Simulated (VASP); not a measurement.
Input:

```yaml
crystal:
  lattice:
    - [3.94638, 0.00000, 0.00000]
    - [0.00000, 3.94638, 0.00000]
    - [0.00000, 0.00000, 3.94638]
  atoms:
    - { symbol: Sr, position: [0.00000, 0.00000, 0.00000] }
    - { symbol: Os, position: [0.50000, 0.50000, 0.50000] }
    - { symbol: O, position: [0.50000, 0.50000, 0.00000] }
    - { symbol: O, position: [0.00000, 0.50000, 0.50000] }
    - { symbol: O, position: [0.50000, 0.00000, 0.50000] }
```

Method: PBEsol GGA, VASP's PBE PAW potentials (set 64) (plane waves; VASP). Numerical set-up: 520 eV cut-off, Gaussian smearing of 0.050 eV, potentials Sr_sv Os O.

The run has a spin-polarised start and leaves out spin–orbit coupling, which is strong in osmium and would split some of the degenerate 5d levels. Other spin orders were not tried in this run.

Task: Give the spin-up energies of bands 8 to 21 at the high-symmetry points, in eV from the Fermi level.

Result: 
```csv
band,Γ,X,M,R
8,-6.08,-9.21,-9.35,-9.42
9,-6.08,-6.18,-9.12,-9.11
10,-6.08,-6.18,-8.25,-9.11
11,-4.08,-6.04,-6.58,-7.49
12,-4.08,-6.04,-6.58,-7.49
13,-4.08,-5.41,-5.25,-7.49
14,-3.58,-4.83,-4.50,-2.93
15,-3.58,-3.95,-4.50,-2.93
16,-3.58,-3.95,-3.01,-2.93
17,-3.27,-3.14,-0.13,0.83
18,-3.27,-0.11,-0.13,0.83
19,-3.27,-0.11,0.51,0.83
20,0.38,0.39,1.53,4.00
21,0.38,2.97,5.06,4.00
```

Task: Give the spin-down energies of bands 8 to 21 at the high-symmetry points, in eV from the Fermi level.

Result: 
```csv
band,Γ,X,M,R
8,-6.00,-9.10,-9.26,-9.33
9,-6.00,-5.96,-9.01,-8.99
10,-6.00,-5.96,-8.08,-8.99
11,-3.93,-5.96,-6.38,-7.30
12,-3.93,-5.96,-6.38,-7.30
13,-3.93,-5.28,-5.19,-7.30
14,-3.46,-4.70,-4.36,-2.76
15,-3.46,-3.84,-4.36,-2.76
16,-3.46,-3.84,-2.85,-2.76
17,-2.90,-2.76,0.21,1.20
18,-2.90,0.23,0.21,1.20
19,-2.90,0.23,0.87,1.20
20,0.62,0.64,1.76,4.03
21,0.62,3.19,5.07,4.03
```

It has no gap at this level: it comes out as a metal or semimetal.

The structure comes from a computed database's SrOsO3 entry (Pm-3m); how it stands against other phases isn't given here. It was relaxed first.
